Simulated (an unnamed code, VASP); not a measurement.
# SiTe2 in two plane-wave programs

One calculation is typed for both programs; each brings its own data sets. How far apart do they land? Of the first pair: The structure shown is the start of the unnamed-code relaxation below; VASP solves that cell, so the two are compared at the walk's first step.

Program: the unnamed code. Level of theory: plane waves, with VASP 6.6.1 beside it; PBE. Results are calculated unless marked as measured.

## 1. The structure

The cell holds 3 atoms: 1 Si and 2 Te. Cell: a = 3.680 Å, b = 3.680 Å, c = 31.000 Å, α = 90.0°, β = 90.0°, γ = 120.0°. Vacuum lies along c. The height across the vacuum is the one that the program set for its solve, not the one typed.

As a file:

```cif
data_structure
_symmetry_space_group_name_H-M 'P 1'
_symmetry_Int_Tables_number 1
_cell_length_a 3.6800
_cell_length_b 3.6800
_cell_length_c 31.0000
_cell_angle_alpha 90.000
_cell_angle_beta 90.000
_cell_angle_gamma 120.000
_cell_volume 363.57
loop_
_atom_site_label
_atom_site_type_symbol
_atom_site_fract_x
_atom_site_fract_y
_atom_site_fract_z
_atom_site_occupancy
Si1 Si 0.33333 0.66667 0.32258 1
Te2 Te 0.66667 0.33333 0.38065 1
Te3 Te 0.66667 0.33333 0.26452 1
```

## 2. The unnamed code: relaxation, PBE

The unnamed code runs on its PAW soft_1 files.

The two programs are compared at the cell with which this relaxation starts, whose forces are those of its first step.

input.yaml reads:

```yaml
crystal:
  lattice:
    - [3.68, 0.0, 0.0]
    - [-1.84, 3.18697, 0.0]
    - [0.0, 0.0, 20.0]
  atoms:
    - { symbol: Si, position: [0.333333, 0.666667, 0.5] }
    - { symbol: Te, position: [0.666667, 0.333333, 0.59] }
    - { symbol: Te, position: [0.666667, 0.333333, 0.41] }
  periodic: [true, true, false]
kpoints:
  mp_grid: { grid: [15, 15, 1] }
hamiltonian:
  xc: pbe
  pseudopotentials: { kind: paw, paw: { folder: soft_1 } }
scf:
  occupations: { method: gaussian, width: 0.1 }
output:
  forces: true
  stress: true
  eigenvalues: true
  write_density: true
  write_potential: true
  elf: true
  volumetric_format: npy
relax:
  adjacent_minimum: "off"
  f_tol: 0.005
  max_steps: 80
  cell: { stress_2d_tol: 0.02 }
```

Command:

```
$ dft run input.yaml --threads 4 --pin off --max-ram 16384MiB --backend cpu --events-out ev --progress --plain --runs-dir out
```

Numbers of over 12 decimals in the logs are rounded to 6 here.

Log:

```text
Warning: crystal.periodic: the lattice vector that does not repeat stood 0.000° off the slab's normal, 20.000 Å along it as the deck builds it. The run solves the slab on a vector along the normal, 31.000 Å long, with every atom where it was (on the deck's vector they left 16.40 Å outside them, and the widest stretch free of ions among them is 1.80 Å). A fractional position that the run reports is one of the run's ce [...]
Warning: the atoms were moved onto the symmetric positions of the space group found under crystal.symmetry.tolerance 1.0e-5 (fractional; no operation is sought that the atoms, as they stand in a round, miss by more than twice it, and no atom is moved by as much as it), and the run uses the moved positions. Before a round's move an operation carried an atom to 4.91e-6 Å from where it should land, the largest such dist [...]
[...]
SCF iter   4: F=—  HF=-14595.038231 eV  |F-HF|=—  |Δ(HF+E_count)|=   2.66e-6  Δρ=1.01e-5  dr2=6.69e-7  ethr=3.18e-8  ⟨swp⟩=3.0  Hψ=1199  notcnv=0
SCF iter   5: F=-14595.038232 eV  HF=-14595.038232 eV  |F-HF|=2.79e-8  |Δ(HF+E_count)|=   2.88e-7  Δρ=2.57e-6  dr2=2.31e-8  ethr=8.33e-10  ⟨swp⟩=21.4  Hψ=6901  notcnv=0
SCF 4 converged in 5 iterations: F = -14595.038232 eV  dr2 = 2.31e-8
relax step   4: F+E_penalty+E_count = -14595.03823182 eV  Δ(F+E_penalty+E_count) = -1.890e-3 eV  max|allowed force component| = 3.762e-3 eV/Å  Δτ_max = 0.0163 Å  P = -0.050 N/m  Ω = 345.159 Å³  energy of the carried Pulay correction = +5.849e-4 eV  fix = [c, alpha, beta]  reactions: c -0.000 N/m  (5 SCF iters, dr2 threshold 3.00e-7 eV, accepted)
[...]
relax step   5: F+E_penalty+E_count = -14595.03824717 eV  Δ(F+E_penalty+E_count) = -1.536e-5 eV  max|allowed force component| = 1.332e-3 eV/Å  Δτ_max = 0.0002 Å  P = -0.032 N/m  Ω = 345.035 Å³  energy of the carried Pulay correction = +5.891e-4 eV  fix = [c, alpha, beta]  reactions: c -0.000 N/m  (4 SCF iters, dr2 threshold 3.41e-9 eV, accepted)
[...]
relax step   6: F+E_penalty+E_count = -14595.03826523 eV  Δ(F+E_penalty+E_count) = -1.806e-5 eV  max|allowed force component| = 6.347e-4 eV/Å  Δτ_max = 0.0004 Å  P = +0.001 N/m  Ω = 344.741 Å³  energy of the carried Pulay correction = +5.988e-4 eV  fix = [c, alpha, beta]  reactions: c +0.000 N/m  (4 SCF iters, dr2 threshold 1.40e-9 eV, accepted)
[...]
relax step   7: F+E_penalty+E_count = -14595.03767805 eV  Δ(F+E_penalty+E_count) = +5.872e-4 eV  max|allowed force component| = 5.396e-4 eV/Å  Δτ_max = 0.0000 Å  P = -0.000 N/m  Ω = 344.741 Å³  fix = [c, alpha, beta]  reactions: c -0.000 N/m  stress off target by 3.55e-4 N/m on what of the cell is left free  SCF on the basis re-selected at this cell (its energy is not comparable with the rows above)  (7 SCF iters)
basis re-selected at this cell: Δ(F+E_penalty+E_count) = +5.872e-4 eV, ΔP = -0.001 N/m vs the last step (what re-selecting the basis moved, of the pressure what is left beyond the Pulay correction that the steps carried, after the strain that the cell walked since its last selection, with what the two solves' SCF thresholds leave and, on support functions, any second-order correction that the steps lacked; it is no measure of the basis error at this ecutwfc). The dense FFT grid was sized anew with the basis: this SCF ran on 24×24×216 points, the steps before it on 25×25×216, so part of this shift can come from that change (see relax.cell in the input reference). [rest of the remark cut]
SCF converged after 7 iterations
Free energy (F): -14595.037678 eV
Harris-Foulkes:  -14595.037678 eV  (|F-HF|=8.73e-11)
Internal energy: -14595.027512 eV  (E = F + TS)
E sigma→0 (E₀):  -14595.032595 eV
Entropy (-TS):   -0.010166 eV (-3.389 meV/atom)
Fermi energy:    -4.853501 eV
--- Per-component energies (eV) ---
  E_band       = -991.591437
  E_kinetic    = 382.825690
  E_local      = -62424.914571  (includes V_loc(G=0)·N_el)
  E_nonlocal   = 152.420777
  E_hartree    = 30968.891956
  E_xc         = -300.898915
  E_vxc        = -250.791827  (∫ρ·V_xc dr)
  E_paw        = -9851.018507  (= ΣΔE_a)
  E_vpaw       = -788.915630  (= ΣTr[D̂ρ^β])
  E_aug_tail   = 0.000218  (compensation charges beyond the density's cutoff)
  E_ewald      = 26477.665841
  E_smearing   = -0.010166  (= −TS)
  E_closure    = -0.000000  (closes the sum)
  Σ components = -14595.037678   (vs F -14595.037678, Δ=0.00e0)
--- Forces (eV/Å), atoms counted from 1 ---
  atom   1  Si     0.00000000     0.00000000     0.00000000
  atom   2  Te    -0.00000000    -0.00000000    -0.00053960
  atom   3  Te    -0.00000000    -0.00000000     0.00053960
  max |Σ_I F_I| component: 6.48e-16 eV/Å
--- 2D stress c σ (N/m, compression-positive) ---
       -0.000355      -0.000000       0.000000
       -0.000000      -0.000355       0.000000
        0.000000       0.000000      -0.000000
  P = ½ c Tr σ = -0.0004 N/m
--- Band table (eV; the first three rows and the last of 27) ---
  k-point 0: bands = ["-41.6403", "-41.6403", "-41.6402", "-41.6402", "-41.5718", "-41.5718", "-41.5706", "-41.5706", "-41.5632", "-41.5588", "-18.1154", "-16.9461", "-11.8819", "-7.8354", "-4.3499", "-4.3499", "-3.6343", "-3.1804", "-3.1804", "-1.3244", "-1.3244", "-0.8401"]
  k-point 1: bands = ["-41.6403", "-41.6402", "-41.6396", "-41.6395", "-41.5720", "-41.5718", "-41.5709", "-41.5707", "-41.5629", "-41.5584", "-18.0554", "-16.8910", "-11.8371", "-7.7845", "-5.0999", "-4.5157", "-3.7022", "-3.3056", "-3.2913", "-1.5199 (-1.5199°)", "-1.1726", "-0.7009"]
  k-point 2: bands = ["-41.6403", "-41.6402", "-41.6376", "-41.6375", "-41.5728", "-41.5720", "-41.5716", "-41.5709", "-41.5618", "-41.5574", "-17.8769", "-16.7279", "-11.7115", "-7.6415", "-6.3033", "-4.9029", "-4.7968", "-3.5775", "-3.1670", "-1.9206", "-0.8664", "-0.4661"]
  k-point 26: bands = ["-41.6316", "-41.6314", "-41.6309", "-41.6308", "-41.5765", "-41.5761", "-41.5751", "-41.5748", "-41.5536", "-41.5492", "-15.4296", "-14.7638", "-12.3201", "-9.5768", "-9.2604", "-8.2120", "-8.0528", "-5.3005", "-5.2470", "-3.8358", "-1.2062", "0.4512"]
  ° read free of the cell's end (the report's vacuum.weakly_bound_levels)
--- Relaxed structure (6 steps of the walk, 6 accepted, 1 SCFs on fresh bases) ---
  F+E_penalty+E_count = -14595.03767805 eV   max|allowed force component| = 5.396e-4 eV/Å   (the final SCF, on the basis selected at the relaxed cell)
  cell:  # Å, volume = 344.7414 Å³
    - [3.583443, 0, 0]
    - [-1.791722, 3.103353, 0]
    - [0, 0, 31.0]
  atoms:
    - { symbol: Si, position: [0.333333, 0.666667, 0.322581] }
    - { symbol: Te, position: [0.666667, 0.333333, 0.383803] }
    - { symbol: Te, position: [0.666667, 0.333333, 0.261358] }
```

Run time: 37 s. Hardware: 4 threads of Arm Neoverse V2, shared host; peak memory 0.7 GiB.

In the SCF lines HF is the Harris–Foulkes energy and dr2 the Hartree energy of the density residual, in eV; the loop may stop once dr2 is under the threshold and the program's other checks hold. Hψ counts applications of the Hamiltonian.

## 3. VASP: single point, PBE, start cell, pair 1

The same cell, functional, mesh and smearing now go to VASP, with its own data sets.

Lines of VASP's logs that name or quote its potential files are left out.

INCAR reads:

```
SYSTEM = SiTe2
PREC = Accurate
ENCUT = 400
EDIFF = 1E-06
NELM = 120
ISMEAR = 0
SIGMA = 0.1
LREAL = .FALSE.
ALGO = Normal
GGA = PE
NBANDS = 14
LORBIT = 11
LWAVE = .FALSE.
LCHARG = .FALSE.
ISIF = 2
LDIPOL = .TRUE.
IDIPOL = 3
DIPOL = 0.5 0.5 0.323
LVHAR = .TRUE.
LASPH = .TRUE.
GGA_COMPAT = .FALSE.
NELMDL = -8
KPAR = 2
```

POSCAR reads:

```
SiTe2
1.0
    3.6799980000      0.0000000000      0.0000000000
   -1.8399990000      3.1869720000      0.0000000000
    0.0000000000      0.0000000000     31.0000000000
Si Te
1 2
Direct
    0.3333333333      0.6666666667      0.3225806452
    0.6666666667      0.3333333333      0.3806451613
    0.6666666667      0.3333333333      0.2645161290
```

KPOINTS reads:

```
Automatic mesh
0
Gamma
15 15 1
0 0 0
```

Potentials, in the order of the species: Si and Te (PBE family, release 64).

Command:

```
$ mpirun -np 2 vasp_std
```

Log:

```text
[banner, memory and clock lines left out]
running    2 mpi-ranks, on    1 nodes
 distrk:  each k-point on    1 cores,    2 groups
 distr:  one band on    1 cores,    1 groups

 POSCAR found type information on POSCAR SiTe
 POSCAR found :  2 types and       3 ions
 LDA part: xc-table for (Slater+PW92), standard interpolation
 POSCAR, INCAR and KPOINTS ok, starting setup
 FFT: planning ... GRIDC
 FFT: planning ... GRID_SOFT
 FFT: planning ... GRID
 WAVECAR not read
 entering main loop
       N       E                     dE             d eps       ncg     rms          rms(c)
DAV:   1     0.951934437296E+02    0.95193E+02   -0.37989E+03   756   0.613E+02
DAV:   2    -0.190709834342E+01   -0.97101E+02   -0.89787E+02  1266   0.117E+02
DAV:   3    -0.105783606246E+02   -0.86713E+01   -0.85348E+01   984   0.437E+01
DAV:   4    -0.108256740147E+02   -0.24731E+00   -0.24673E+00  1054   0.928E+00
DAV:   5    -0.108335882537E+02   -0.79142E-02   -0.79139E-02  1226   0.177E+00
DAV:   6    -0.108336719829E+02   -0.83729E-04   -0.83729E-04  1082   0.148E-01
DAV:   7    -0.108336758941E+02   -0.39112E-05   -0.39112E-05  1242   0.297E-02
DAV:   8    -0.108336759710E+02   -0.76904E-07   -0.77153E-07   884   0.322E-03    0.842E+00
DAV:   9    -0.107712953111E+02    0.62381E-01   -0.64798E-02   954   0.177E+00    0.467E+00
DAV:  10    -0.107576750295E+02    0.13620E-01   -0.52608E-02   990   0.134E+00    0.477E-01
DAV:  11    -0.107576571464E+02    0.17883E-04   -0.60796E-03   962   0.479E-01    0.291E-01
DAV:  12    -0.107576280637E+02    0.29083E-04   -0.48157E-04  1226   0.135E-01    0.185E-01
DAV:  13    -0.107575372252E+02    0.90839E-04   -0.40519E-04  1026   0.112E-01    0.993E-02
DAV:  14    -0.107575448917E+02   -0.76666E-05   -0.43571E-05   936   0.423E-02    0.209E-02
DAV:  15    -0.107575544886E+02   -0.95969E-05   -0.68615E-06   890   0.137E-02    0.222E-02
DAV:  16    -0.107576204828E+02   -0.65994E-04   -0.14664E-05   834   0.174E-02    0.684E-03
DAV:  17    -0.107576715409E+02   -0.51058E-04   -0.74140E-06   930   0.111E-02    0.846E-03
DAV:  18    -0.107577296851E+02   -0.58144E-04   -0.89466E-06   912   0.938E-03    0.105E-02
DAV:  19    -0.107577375793E+02   -0.78942E-05   -0.18323E-07   808   0.215E-03    0.428E-03
DAV:  20    -0.107577557998E+02   -0.18220E-04   -0.46619E-07   754   0.227E-03    0.469E-03
DAV:  21    -0.107577590561E+02   -0.32563E-05   -0.94642E-08   802   0.908E-04    0.218E-03
DAV:  22    -0.107577611995E+02   -0.21434E-05   -0.38658E-08   706   0.616E-04    0.672E-04
DAV:  23    -0.107577623305E+02   -0.11310E-05   -0.12299E-08   734   0.353E-04    0.286E-04
DAV:  24    -0.107577627955E+02   -0.46503E-06   -0.76246E-09   728   0.241E-04
   1 F= -.10757763E+02 E0= -.10749285E+02  d E =-.169556E-01
```

Hardware: 2 MPI ranks of Intel Xeon 6975P-C (Granite Rapids), shared host.

Parts of OUTCAR (step 3):

```text
ion  position               nearest neighbor table
   1  0.333  0.667  0.323-   2 2.78   2 2.78   3 2.78   3 2.78   2 2.78   3 2.78
   2  0.667  0.333  0.381-   1 2.78   1 2.78   1 2.78   3 3.60
   3  0.667  0.333  0.265-   1 2.78   1 2.78   1 2.78   2 3.60

  LATTYP: Found a hexagonal cell.
 ALAT       =     3.6799980000
 C/A-ratio  =     8.4239176217

 Subroutine GETGRP returns: Found 12 space group operations
 (whereof  6 operations were pure point group operations)

The static configuration has the point symmetry C_3v.
 The point group associated with its full space group is D_3h.

 Found     27 irreducible k-points:

   k-points           NKPTS =     27   k-points in BZ     NKDIM =     27   number of bands    NBANDS=     14

   dimension x,y,z NGX =    24 NGY =   24 NGZ =  210
   dimension x,y,z NGXF=    48 NGYF=   48 NGZF=  420

   ENCUT  =  400.0 eV  29.40 Ry    5.42 a.u.   6.00  6.00 50.55*2*pi/ulx,y,z

   NELECT =      16.0000    total number of electrons

 k-points in reciprocal lattice and weights: Automatic mesh
   0.00000000  0.00000000  0.00000000       0.004
   0.06666667 -0.00000000  0.00000000       0.027
   0.13333333 -0.00000000  0.00000000       0.027
   0.20000000  0.00000000  0.00000000       0.027
   0.26666667 -0.00000000  0.00000000       0.027
   0.33333333  0.00000000  0.00000000       0.027
   0.40000000  0.00000000  0.00000000       0.027
   0.46666667  0.00000000  0.00000000       0.027
   0.06666667  0.06666667  0.00000000       0.027
[...]
0.33333333  0.26666667  0.00000000       0.053
   0.33333333  0.33333333  0.00000000       0.009

 dipolmoment           0.000000      0.000000      0.000003 electrons x Angstroem

 average (electrostatic) potential at core
       1 -92.4881       2 -96.8537       3 -96.8537

 E-fermi :  -2.5006

 k-point     1 :       0.0000    0.0000    0.0000
  band No.  band energies     occupation
    ...
      2     -14.2713      2.00000
      3      -9.1043      2.00000
      4      -4.9344      2.00000
      5      -2.6120      1.88471
      6      -2.6120      1.88471
      7      -1.2952      0.00000
      8      -1.1708      0.00000
      9      -1.1708      0.00000
     10       0.6123      0.00000
     11       0.6123      0.00000
    ...

 k-point     2 :       0.0667   -0.0000    0.0000
  band No.  band energies     occupation
    ...
      2     -14.2216      2.00000
      3      -9.0705      2.00000
      4      -4.8924      2.00000
      5      -3.2945      2.00000
      6      -2.7584      1.99973
      7      -1.6458      0.00000
      8      -1.2670      0.00000
      9      -0.9074      0.00000
     10       0.5021      0.00000
     11       0.7740      0.00000
    ...

 k-point     3 :       0.1333   -0.0000    0.0000
  band No.  band energies     occupation
    ...
      3      -8.9816      2.00000
      4      -4.7840      2.00000
      5      -4.4218      2.00000
      6      -3.1063      2.00000
      7      -2.6330      1.93879
      8      -1.5176      0.00000
      9      -0.7892      0.00000
     10       0.4229      0.00000
     11       1.1351      0.00000
     12       2.0121      0.00000
    ...

  Total       -0.5692985     -0.5692986      1.4279544     -0.0000000     -0.0000000      0.0000000
  in kB       -2.5087829     -2.5087833      6.2927052     -0.0000000     -0.0000000      0.0000000
  external PRESSURE =       0.4250464 kB  Pullay stress =       0.0000000 kB

  energy-cutoff  :      400.00
  volume of cell :      363.57
      direct lattice vectors                 reciprocal lattice vectors
     3.679998000  0.000000000  0.000000000     0.271739278  0.156888733  0.000000000
    -1.839999000  3.186972000  0.000000000     0.000000000  0.313777467  0.000000000
     0.000000000  0.000000000 31.000000000     0.000000000  0.000000000  0.032258065

 POSITION                                       TOTAL-FORCE (eV/Angst)
 -----------------------------------------------------------------------------------
     -0.00000      2.12465     10.00000        -0.000000     -0.000000      0.000000
      1.84000      1.06232     11.80000         0.000000      0.000000      0.399696
      1.84000      1.06232      8.20000        -0.000000      0.000000     -0.399696
 -----------------------------------------------------------------------------------
    total drift:                               -0.000000      0.000000      0.000028

  FREE ENERGIE OF THE ION-ELECTRON SYSTEM (eV)
  ---------------------------------------------------
  free  energy   TOTEN  =       -10.7577627955 eV

  energy  without entropy=      -10.7408072206  energy(sigma->0) =      -10.74928501

 vacuum level on the upper side and lower side of the slab         2.574         2.574

 total charge
# of ion       s       p       d       tot
------------------------------------------
    1        0.827   0.676   0.000   1.503
    2        1.405   1.880   0.043   3.327
    3        1.405   1.880   0.043   3.327
--------------------------------------------------
tot          3.637   4.435   0.086   8.158

[... 3 further parts left out ...]
```

The run ends at a pressure of 0.04 GPa, with forces up to 0.40 eV/Å.

## 4. Differences

Known differences besides the potentials themselves: the unnamed code cuts the interaction across the vacuum, VASP repeats the sheet with a dipole correction (LDIPOL); the data sets hold 36 valence electrons in the unnamed code (on its PAW soft_1 files) and 16 in VASP; the unnamed code takes its cutoff from its data sets, VASP runs at 400 eV. Total energies have different zeros and are not compared.

Forces (eV/Å; atoms numbered as in POSCAR):

| atom | unnamed code x, y, z | VASP x, y, z |
| --- | --- | --- |
| Si1 | 0.000, 0.000, 0.000 | 0.000, 0.000, 0.000 |
| Te2 | 0.000, 0.000, 0.389 | 0.000, 0.000, 0.400 |
| Te3 | 0.000, 0.000, -0.389 | 0.000, 0.000, -0.400 |

The forces differ by 5.0 meV/Å r.m.s., which is 2.6 % of the r.m.s. force of 0.188 eV/Å (both taken over all components). Where the cell holds vacuum, a pressure given here is an average over it and none of the material.

## 5. The unnamed code: relaxation, PBE

This run makes the geometry at which the two programs are then compared.

The structure compared here is the end of the unnamed-code relaxation.

This is the run of step 2 again, met here at its other cell.

## 6. VASP: single point, PBE, relaxed cell, pair 2

The same cell, functional, mesh and smearing now go to VASP, with its own data sets.

INCAR is that of step 3.

POSCAR reads:

```
SiTe2
1.0
    3.5834432558      0.0000000000      0.0000000000
   -1.7917216279      3.1033528925      0.0000000000
    0.0000000000      0.0000000000     31.0000000000
Si Te
1 2
Direct
    0.3333333333      0.6666666667      0.3225806452
    0.6666666667      0.3333333333      0.3838028986
    0.6666666667      0.3333333333      0.2613583917
```

KPOINTS is that of step 3.

Command:

```
$ mpirun -np 2 vasp_std
```

Log:

```text
[... set-up lines as in an earlier step ...]
 entering main loop
       N       E                     dE             d eps       ncg     rms          rms(c)
DAV:   1     0.963364846346E+02    0.96336E+02   -0.38960E+03   756   0.622E+02
DAV:   2    -0.190498585677E+01   -0.98241E+02   -0.90677E+02  1272   0.118E+02
DAV:   3    -0.106804648717E+02   -0.87755E+01   -0.86350E+01  1030   0.440E+01
DAV:   4    -0.109113452896E+02   -0.23088E+00   -0.23045E+00  1004   0.903E+00
[...]
DAV:  22    -0.108251860945E+02   -0.16964E-05   -0.39128E-08   782   0.588E-04    0.153E-04
DAV:  23    -0.108251879281E+02   -0.18336E-05   -0.28002E-08   694   0.487E-04    0.204E-04
DAV:  24    -0.108251882771E+02   -0.34904E-06   -0.35040E-09   696   0.197E-04
   1 F= -.10825188E+02 E0= -.10820153E+02  d E =-.100712E-01
```

OUTCAR, selected parts (step 6):

```text
  Total       -0.0136307     -0.0136307      0.0132420      0.0000000     -0.0000000     -0.0000000
  in kB       -0.0633482     -0.0633482      0.0615418      0.0000000     -0.0000000     -0.0000000
  external PRESSURE =      -0.0217182 kB  Pullay stress =       0.0000000 kB

 POSITION                                       TOTAL-FORCE (eV/Angst)
 -----------------------------------------------------------------------------------
     -0.00000      2.06890     10.00000         0.000000      0.000000     -0.000000
      1.79172      1.03445     11.89789        -0.000000     -0.000000      0.006833
      1.79172      1.03445      8.10211        -0.000000     -0.000000     -0.006833
 -----------------------------------------------------------------------------------
    total drift:                               -0.000000      0.000000      0.000028

  FREE ENERGIE OF THE ION-ELECTRON SYSTEM (eV)
  ---------------------------------------------------
  free  energy   TOTEN  =       -10.8251882771 eV

  energy  without entropy=      -10.8151170662  energy(sigma->0) =      -10.82015267

[... 1 part as in an earlier step ...]

[... 2 further parts left out ...]
[key lines of the parts left out:]
E-fermi :  -2.1879
```

The run ends at a pressure of 0.00 GPa, with forces up to 0.0068 eV/Å.

[end of part 1 of 2]

[Lines on the potential files, build, host, timing and source positions are cut from VASP's logs without a mark.]

[Logs are printed without paths, hosts, clocks, repeated set-up lines and the standing remarks that a program may print on its own settings, such as how far it seeks lower states.]

[Hosts, paths, dates, database ids (printed as entryN), source tags and the programs' standing remarks are cut or masked in the printed files.]

[VASP runs that did not converge can be left out without a line of their own.]
